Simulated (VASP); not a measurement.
The cell holds one CsBr (CsCl type) (110) slab, with vacuum along c, ions free to move until forces fall under 0.03 eV/Å, no reconstruction beyond this cell, dipole correction on. Ionisation potential and electron affinity count from the cell's own band edges, surface states included.

```
CsBr
1.0
    4.38979     0.00000     0.00000
    0.00000     6.20810     0.00000
    0.00000     0.00000    30.86919
Cs Br
5 5
Direct
  0.00000   0.50000   0.29983
  0.00000   0.00000   0.39893
  0.00000   0.50000   0.50000
  0.00000   0.00000   0.60107
  0.00000   0.50000   0.70017
  0.50000   0.00000   0.29898
  0.50000   0.50000   0.39869
  0.50000   0.00000   0.50000
  0.50000   0.50000   0.60131
  0.50000   0.00000   0.70102
```

Level of theory: PBE GGA, VASP's PBE PAW potentials (set 64) (plane waves; VASP). Numerical set-up: 400 eV cut-off, 5×4×1 Γ-centred mesh, Gaussian smearing of 0.050 eV, potentials Cs_sv Br.

Slab and bulk use different k-meshes, so the surface energy is good to a few per cent at best. Unless said otherwise, spin-orbit coupling is left out, though it shifts the bands of the heavy elements here.

Problem. Predict its surface energy, ionisation potential, electron affinity, band gap (on the k-mesh).

Solution. 
```
Property                     Result
------------------------  ---------
surface energy            8 meV/Å^2
ionisation potential        5.15 eV
electron affinity           1.38 eV
band gap (on the k-mesh)    3.78 eV
```

The cell is a thin slab with vacuum, built from CsBr (CsCl type): (110) face.
